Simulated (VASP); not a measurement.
# Ca2C: band edges, masses and strain

Wanted: where the band edges of Ca2C lie, how heavy the carriers are and how strain moves the gap. The cell is generated by rule, not measured, and may not be a known phase.

Method: LDA; plane waves and PAW (C, Ca_sv), in the first sound run; inputs show where later runs differ, in VASP 6.6.1.

The structure was built from a prototype and need not be the compound's stable phase.

## (1) Set-up

The structure is cubic, space group Fm-3m (No. 225). Conventional cell: a = 5.875 Å, b = 5.875 Å, c = 5.875 Å, α = 90.00°, β = 90.00°, γ = 90.00°. C has 8 Ca at 2.54 Å nearest. Ca has 4 C at 2.54 Å nearest. Farther neighbours are not listed.

As a file:

```xyz
3
Lattice="0.0000 2.9377 2.9377 2.9377 0.0000 2.9377 2.9377 2.9377 0.0000" Properties=species:S:1:pos:R:3 pbc="T T T"
C     0.0000    0.0000    0.0000
Ca    1.4688    1.4688    1.4688
Ca    4.4065    4.4065    4.4065
```

## (2) Relaxation of the atoms

The cell is kept as given; the atoms are relaxed first, so that no residual force shifts the band edges.

Contents of INCAR:

```
SYSTEM = Ca2C
PREC = Accurate
ENCUT = 520
EDIFF = 1E-06
NELM = 100
ISMEAR = 0
SIGMA = 0.02
LREAL = .FALSE.
ALGO = Normal
GGA = CA
NBANDS = 18
LORBIT = 11
LWAVE = .FALSE.
LCHARG = .FALSE.
KPAR = 4
IBRION = 2
NSW = 40
ISIF = 2
EDIFFG = -0.005
```

Contents of POSCAR:

```
Ca2C
1.0
    0.0000000000      2.9376700000      2.9376700000
    2.9376700000      0.0000000000      2.9376700000
    2.9376700000      2.9376700000      0.0000000000
C Ca
1 2
Direct
    0.0000000000      0.0000000000      0.0000000000
    0.2500000000      0.2500000000      0.2500000000
    0.7500000000      0.7500000000      0.7500000000
```

Contents of KPOINTS:

```
Automatic mesh
0
Gamma
8 8 8
0 0 0
```

Potentials, in the order of the species: C and Ca_sv (LDA family, release 64).

Launch:

```sh
$ mpirun -np 4 vasp_std
```

The program printed:

```text
[banner, memory and clock lines left out]
running    4 mpi-ranks, on    1 nodes
 distrk:  each k-point on    1 cores,    4 groups
 distr:  one band on    1 cores,    1 groups

 POSCAR found type information on POSCAR C Ca
 POSCAR found :  2 types and       3 ions
 LDA part: xc-table for (Slater(with rela. corr.)+CA(PZ))
 , standard interpolation
 POSCAR, INCAR and KPOINTS ok, starting setup
 FFT: planning ... GRIDC
 FFT: planning ... GRID_SOFT
 FFT: planning ... GRID
 WAVECAR not read
 entering main loop
       N       E                     dE             d eps       ncg     rms          rms(c)
DAV:   1     0.212637566098E+03    0.21264E+03   -0.12796E+04  1044   0.134E+03
DAV:   2    -0.886026010970E+00   -0.21352E+03   -0.21050E+03  1064   0.378E+02
DAV:   3    -0.164153278670E+02   -0.15529E+02   -0.15377E+02  1952   0.798E+01
DAV:   4    -0.168480849333E+02   -0.43276E+00   -0.43236E+00  1332   0.132E+01
DAV:   5    -0.168615397310E+02   -0.13455E-01   -0.13453E-01  1708   0.180E+00    0.957E+00
DAV:   6    -0.138979939148E+02    0.29635E+01   -0.27223E+01  1202   0.159E+01    0.398E+00
DAV:   7    -0.136954404688E+02    0.20255E+00   -0.19668E+00  1232   0.651E+00    0.180E+00
DAV:   8    -0.136205430629E+02    0.74897E-01   -0.20632E-01  1316   0.292E+00    0.275E-01
DAV:   9    -0.136208238991E+02   -0.28084E-03   -0.71389E-03  1530   0.531E-01    0.177E-01
DAV:  10    -0.136208021761E+02    0.21723E-04   -0.12560E-03  1400   0.313E-01    0.447E-02
DAV:  11    -0.136207638272E+02    0.38349E-04   -0.17837E-04  1396   0.108E-01    0.159E-02
DAV:  12    -0.136207633286E+02    0.49853E-06   -0.15388E-05  1534   0.291E-02    0.321E-03
DAV:  13    -0.136207631943E+02    0.13429E-06   -0.50265E-06   962   0.927E-03
   1 F= -.13620763E+02 E0= -.13620683E+02  d E =-.136208E+02
 curvature:   0.00 expect dE= 0.000E+00 dE for cont linesearch  0.000E+00
 trial: gam= 0.00000 g(F)=  0.432E-49 g(S)=  0.000E+00 ort = 0.000E+00 (trialstep = 0.100E+01)
 search vector abs. value=  0.100E-09
 reached required accuracy - stopping structural energy minimisation
```

The job ended after 8.4 s (4 MPI ranks of AMD EPYC 7R43, shared host; peak memory 0.54 GiB; 31 s of CPU time).

The logs omit lines about the potential files and the build; timing stands in the text.

OUTCAR, selected parts (step 2):

```text
ion  position               nearest neighbor table
   1  0.000  0.000  0.000-   3 2.54   2 2.54   3 2.54   2 2.54   3 2.54   3 2.54   2 2.54   2 2.54

  LATTYP: Found a face centered cubic cell.
 ALAT       =     5.8753400000

 Subroutine GETGRP returns: Found 48 space group operations
 (whereof 48 operations were pure point group operations)

The static configuration has the point symmetry O_h .

 Found     29 irreducible k-points:

   k-points           NKPTS =     29   k-points in BZ     NKDIM =     29   number of bands    NBANDS=     18

   dimension x,y,z NGX =    32 NGY =   32 NGZ =   32
   dimension x,y,z NGXF=    64 NGYF=   64 NGZF=   64

   ENCUT  =  520.0 eV  38.22 Ry    6.18 a.u.   7.72  7.72  7.72*2*pi/ulx,y,z

   NELECT =      24.0000    total number of electrons

 k-points in reciprocal lattice and weights: Automatic mesh
   0.00000000  0.00000000  0.00000000       0.002
   0.12500000  0.00000000  0.00000000       0.016
   0.25000000  0.00000000  0.00000000       0.016
   0.37500000  0.00000000  0.00000000       0.016
   0.50000000  0.00000000  0.00000000       0.008
   0.12500000  0.12500000  0.00000000       0.012
   0.25000000  0.12500000  0.00000000       0.047
   0.37500000  0.12500000  0.00000000       0.047
   0.50000000  0.12500000  0.00000000       0.047
[...]
-0.37500000  0.50000000  0.12500000       0.023
  -0.25000000  0.50000000  0.25000000       0.012

 average (electrostatic) potential at core
       1 -52.6546       2 -43.9056       3 -43.9056

 E-fermi :   4.2850

 k-point     1 :       0.0000    0.0000    0.0000
  band No.  band energies     occupation
    ...
      8     -16.0954      2.00000
      9      -4.4031      2.00000
     10       2.5869      2.00000
     11       2.5869      2.00000
     12       2.5869      2.00000
     13       5.6955      0.00000
     14       5.7489      0.00000
     15       5.7489      0.00000
     16      10.8085      0.00000
     17      10.8085      0.00000
    ...

 k-point     2 :       0.1250    0.0000    0.0000
  band No.  band energies     occupation
    ...
      8     -16.1296      2.00000
      9      -4.2707      2.00000
     10       2.3561      2.00000
     11       2.7092      2.00000
     12       2.7092      2.00000
     13       5.8866      0.00000
     14       5.8866      0.00000
     15       6.3423      0.00000
     16       9.8789      0.00000
     17      10.5009      0.00000
    ...

 k-point     3 :       0.2500    0.0000    0.0000
  band No.  band energies     occupation
    ...
      8     -16.2239      2.00000
      9      -3.9562      2.00000
     10       2.1106      2.00000
     11       3.0305      2.00000
     12       3.0305      2.00000
     13       6.2889      0.00000
     14       6.2889      0.00000
     15       7.4124      0.00000
     16       9.1232      0.00000
     17       9.8654      0.00000
    ...

  Total        3.1408800      3.1408800      3.1408800      0.0000000      0.0000000      0.0000000
  in kB       99.2482607     99.2482607     99.2482607      0.0000000      0.0000000      0.0000000
  external PRESSURE =      99.2482607 kB  Pullay stress =       0.0000000 kB

  energy-cutoff  :      520.00
  volume of cell :       50.70
      direct lattice vectors                 reciprocal lattice vectors
     0.000000000  2.937670000  2.937670000    -0.170202916  0.170202916  0.170202916
     2.937670000  0.000000000  2.937670000     0.170202916 -0.170202916  0.170202916
     2.937670000  2.937670000  0.000000000     0.170202916  0.170202916 -0.170202916

 POSITION                                       TOTAL-FORCE (eV/Angst)
 -----------------------------------------------------------------------------------
      0.00000      0.00000      0.00000         0.000000      0.000000      0.000000
      1.46883      1.46883      1.46883         0.000000     -0.000000     -0.000000
      4.40650      4.40650      4.40650        -0.000000     -0.000000      0.000000
 -----------------------------------------------------------------------------------
    total drift:                               -0.000000     -0.000000      0.000000

  FREE ENERGIE OF THE ION-ELECTRON SYSTEM (eV)
  ---------------------------------------------------
  free  energy   TOTEN  =       -13.6207631943 eV

  energy  without entropy=      -13.6206020575  energy(sigma->0) =      -13.62068263

 reached required accuracy - stopping structural energy minimisation

 total charge
# of ion       s       p       d       tot
------------------------------------------
    1        0.849   1.422   0.000   2.272
    2        2.084   5.865   0.398   8.347
    3        2.084   5.865   0.398   8.347
--------------------------------------------------
tot          5.017  13.152   0.796  18.965

[... 3 further parts left out ...]
```

The run keeps the 48 symmetry operations of its start, so it cannot find a distortion of lower symmetry.

The forces vanish from the start, and no atom moves.

This step gave:

```
SCF cycles              : 13
electrons               : 24
bands                   : 18
irreducible k-points    : 29
symmetry operations     : 48
free energy (TOTEN)     : -13.62 eV
energy at zero smearing : -13.62 eV
Fermi energy            : 4.285 eV
pressure                : 9.925 GPa
metallic                : yes
```

## (3) Bands on a dense mesh

A dense even mesh and a path are solved together, since either alone can miss a band edge.

Changes to INCAR since step 2:

```diff
@@ -10,3 +10,3 @@
 GGA = CA
-NBANDS = 18
+NBANDS = 25
 LORBIT = 11
@@ -15,5 +15,2 @@
 KPAR = 4
-IBRION = 2
-NSW = 40
 ISIF = 2
-EDIFFG = -0.005
```

POSCAR is that of step 2.

Contents of KPOINTS:

```
Automatic mesh
0
Gamma
12 12 12
0 0 0
```

Contents of KPOINTS_OPT:

```
Line mode
24
Line-mode
Reciprocal
  0.00000000   0.00000000   0.00000000 GAMMA
  0.50000000   0.00000000   0.50000000 X

  0.50000000   0.00000000   0.50000000 X
  0.50000000   0.25000000   0.75000000 W

  0.50000000   0.25000000   0.75000000 W
  0.37500000   0.37500000   0.75000000 K

  0.37500000   0.37500000   0.75000000 K
  0.00000000   0.00000000   0.00000000 GAMMA

  0.00000000   0.00000000   0.00000000 GAMMA
  0.50000000   0.50000000   0.50000000 L

  0.50000000   0.50000000   0.50000000 L
  0.62500000   0.25000000   0.62500000 U

  0.62500000   0.25000000   0.62500000 U
  0.50000000   0.25000000   0.75000000 W

  0.50000000   0.25000000   0.75000000 W
  0.50000000   0.50000000   0.50000000 L

  0.50000000   0.50000000   0.50000000 L
  0.37500000   0.37500000   0.75000000 K

  0.62500000   0.25000000   0.62500000 U
  0.50000000   0.00000000   0.50000000 X
```

Launch:

```sh
$ mpirun -np 4 vasp_std
```

The program printed:

```text
[... set-up lines as in an earlier step ...]
 entering main loop
       N       E                     dE             d eps       ncg     rms          rms(c)
DAV:   1     0.217624460354E+03    0.21762E+03   -0.11788E+04  3600   0.961E+02
DAV:   2    -0.297590558490E+01   -0.22060E+03   -0.21201E+03  4107   0.297E+02
DAV:   3    -0.162402180735E+02   -0.13264E+02   -0.13097E+02  5739   0.625E+01
DAV:   4    -0.168545520701E+02   -0.61433E+00   -0.61256E+00  4629   0.107E+01
DAV:   5    -0.168616021932E+02   -0.70501E-02   -0.70495E-02  5157   0.118E+00    0.957E+00
DAV:   6    -0.139206651429E+02    0.29409E+01   -0.15235E+01  4268   0.114E+01    0.369E+00
DAV:   7    -0.137132574306E+02    0.20741E+00   -0.14702E+00  4217   0.552E+00    0.202E+00
DAV:   8    -0.136204791285E+02    0.92778E-01   -0.20105E-01  3870   0.182E+00    0.318E-01
DAV:   9    -0.136201261163E+02    0.35301E-03   -0.12998E-02  5128   0.452E-01    0.176E-01
DAV:  10    -0.136202171578E+02   -0.91042E-04   -0.33282E-04  4100   0.114E-01    0.807E-02
DAV:  11    -0.136202060014E+02    0.11156E-04   -0.24487E-04  4603   0.456E-02    0.165E-02
DAV:  12    -0.136202026908E+02    0.33105E-05   -0.40319E-05  4194   0.225E-02    0.523E-03
DAV:  13    -0.136202020509E+02    0.63994E-06   -0.35311E-06  3216   0.695E-03
   1 F= -.13620202E+02 E0= -.13620162E+02  d E =-.794491E-04
 Start KPOINTS_OPT (optional k-point list driver)
k-point batch [1-72\240]
       N       E                     dE             ncg
DAV:   1    -0.690640175412E+04   -0.59232E+05     3600
DAV:   2    -0.225035566912E+05   -0.15597E+05     4070
DAV:   3    -0.234559663954E+05   -0.95241E+03     6544
DAV:   4    -0.234736029730E+05   -0.17637E+02     4310
DAV:   5    -0.234739373915E+05   -0.33442E+00     5549
DAV:   6    -0.234739394279E+05   -0.20364E-02     4187
DAV:   7    -0.234739394693E+05   -0.41364E-04     5058
DAV:   8    -0.234739394697E+05   -0.43856E-06     2914
[...]
k-point batch [217-240\240]
       N       E                     dE             ncg
DAV:   1     0.348802649000E+05   -0.22516E+05     1200
DAV:   2     0.297431333124E+05   -0.51371E+04     1378
DAV:   3     0.294319061844E+05   -0.31123E+03     2233
DAV:   4     0.294272539161E+05   -0.46523E+01     1542
DAV:   5     0.294271661374E+05   -0.87779E-01     1831
DAV:   6     0.294271659389E+05   -0.19855E-03     1528
DAV:   7     0.294271659357E+05   -0.31831E-05     1688
DAV:   8     0.294271659356E+05   -0.71341E-07     1096
```

It took 59 s on 4 MPI ranks; peak memory 0.88 GiB; 3.8 min of CPU time.

From OUTCAR (step 3):

```text
The static configuration has the point symmetry O_h .

 Found     72 irreducible k-points:

   k-points           NKPTS =     72   k-points in BZ     NKDIM =     72   number of bands    NBANDS=     25

   NELECT =      24.0000    total number of electrons

 E-fermi :   4.2825

 k-point     1 :       0.0000    0.0000    0.0000
  band No.  band energies     occupation
    ...
      8     -16.0938      2.00000
      9      -4.3966      2.00000
     10       2.5914      2.00000
     11       2.5914      2.00000
     12       2.5914      2.00000
     13       5.6963      0.00000
     14       5.7500      0.00000
     15       5.7500      0.00000
     16      10.8124      0.00000
     17      10.8124      0.00000
    ...

 k-point     2 :       0.0833    0.0000    0.0000
  band No.  band energies     occupation
    ...
      8     -16.1091      2.00000
      9      -4.3359      2.00000
     10       2.4712      2.00000
     11       2.6467      2.00000
     12       2.6467      2.00000
     13       5.8114      0.00000
     14       5.8114      0.00000
     15       6.0062      0.00000
     16      10.2743      0.00000
     17      10.6627      0.00000
    ...

  Total        3.1408472      3.1408472      3.1408472      0.0000000     -0.0000000      0.0000000
  in kB       99.2472236     99.2472236     99.2472236      0.0000000     -0.0000000      0.0000000
  external PRESSURE =      99.2472236 kB  Pullay stress =       0.0000000 kB

 POSITION                                       TOTAL-FORCE (eV/Angst)
 -----------------------------------------------------------------------------------
      0.00000      0.00000      0.00000         0.000000     -0.000000      0.000000
      1.46883      1.46883      1.46883        -0.000000     -0.000000      0.000000
      4.40650      4.40650      4.40650         0.000000      0.000000     -0.000000
 -----------------------------------------------------------------------------------
    total drift:                               -0.000000     -0.000000      0.000000

  FREE ENERGIE OF THE ION-ELECTRON SYSTEM (eV)
  ---------------------------------------------------
  free  energy   TOTEN  =       -13.6202020509 eV

  energy  without entropy=      -13.6201226018  energy(sigma->0) =      -13.62016233

 total charge
# of ion       s       p       d       tot
------------------------------------------
    1        0.849   1.423   0.000   2.272
    2        2.084   5.865   0.398   8.347
    3        2.084   5.865   0.398   8.347
--------------------------------------------------
tot          5.017  13.153   0.796  18.966

[... 6 parts as in an earlier step ...]

[... 6 further parts left out ...]
```

Numbers from this step:

```
bands                : 25
irreducible k-points : 72
Fermi energy         : 4.282 eV
```

The electronic bands at the labelled points (eV, zero at the Fermi level; # counts the bands kept):

```tsv
point	#1	#2	#3	#4	#5	#6	#7	#8
Γ	-8.68	-1.69	-1.69	-1.69	1.41	1.47	1.47	6.53
0.52 of the way	-8.09	-2.58	-0.81	-0.81	1.45	1.96	4.21	4.60
X	-7.68	-2.33	-0.05	0.01	0.01	2.48	2.51	5.13
0.48 of the way	-7.66	-2.05	-0.38	-0.04	0.03	2.70	2.74	4.84
W	-7.64	-1.26	-1.26	-0.05	0.09	3.03	3.03	4.54
0.48 of the way	-7.65	-1.61	-0.92	-0.11	0.16	2.99	3.02	4.35
K	-7.66	-1.76	-0.74	-0.21	0.24	2.96	3.01	4.31
0.48 of the way	-8.04	-2.17	-1.10	-0.95	1.75	2.41	3.25	5.25
Γ	-8.68	-1.69	-1.69	-1.69	1.41	1.47	1.47	6.53
0.48 of the way	-8.26	-2.16	-1.28	-1.28	1.96	1.96	3.08	4.85
L	-7.81	-2.05	-0.70	-0.70	2.70	3.03	3.03	4.73
0.48 of the way	-7.75	-1.81	-0.91	-0.54	1.28	3.24	3.54	3.99
U	-7.66	-1.76	-0.74	-0.21	0.24	2.96	3.01	4.31
0.52 of the way	-7.65	-1.61	-0.92	-0.11	0.16	2.99	3.02	4.35
W	-7.64	-1.26	-1.26	-0.05	0.09	3.03	3.03	4.54
0.52 of the way	-7.73	-1.74	-0.98	-0.47	1.07	3.27	3.54	3.72
L	-7.81	-2.05	-0.70	-0.70	2.70	3.03	3.03	4.73
0.48 of the way	-7.75	-1.81	-0.91	-0.54	1.28	3.24	3.54	3.99
K	-7.66	-1.76	-0.74	-0.21	0.24	2.96	3.01	4.31
jump to U	-7.66	-1.76	-0.74	-0.21	0.24	2.96	3.01	4.31
0.48 of the way	-7.67	-2.16	-0.22	-0.05	0.02	2.62	2.67	4.87
X	-7.68	-2.33	-0.05	0.01	0.01	2.48	2.51	5.13
```

Of the projections kept (C, Ca), the largest for each band there; the rest of the weight can lie on other orbitals:

```tsv
point	#1	#2	#3	#4	#5	#6	#7	#8
Γ	C 0.84	Ca 0.54	Ca 0.54	Ca 0.54	C 0.62	Ca 1.00	Ca 1.00	Ca 0.56
X	C 0.82	Ca 0.53	Ca 0.98	C 0.71	C 0.71	Ca 1.00	Ca 1.00	Ca 1.00
W	C 0.82	C 0.55	C 0.54	C 0.71	Ca 0.88	Ca 0.95	Ca 0.95	Ca 0.96
K	C 0.82	C 0.51	C 0.58	C 0.66	Ca 0.87	Ca 0.92	Ca 1.00	Ca 1.00
Γ	C 0.84	Ca 0.54	Ca 0.54	Ca 0.54	C 0.62	Ca 1.00	Ca 1.00	Ca 0.56
L	C 0.82	Ca 0.53	C 0.58	C 0.58	Ca 0.66	Ca 1.00	Ca 1.00	Ca 0.99
```

At 9.9 GPa the cell is away from the equilibrium volume of this level: left free, it would expand.

[end of part 1 of 3]

[Lines on the potential files, build, host, timing and source positions are cut from VASP's logs without a mark.]

[Logs are printed without paths, hosts, clocks, repeated set-up lines and the standing remarks that a program may print on its own settings, such as how far it seeks lower states.]

[Hosts, paths, dates, database ids (printed as entryN), source tags and the programs' standing remarks are cut or masked in the printed files.]

[In band tables of VASP the shares of atoms and orbitals are scaled to a sum of 1 inside the atoms' spheres.]
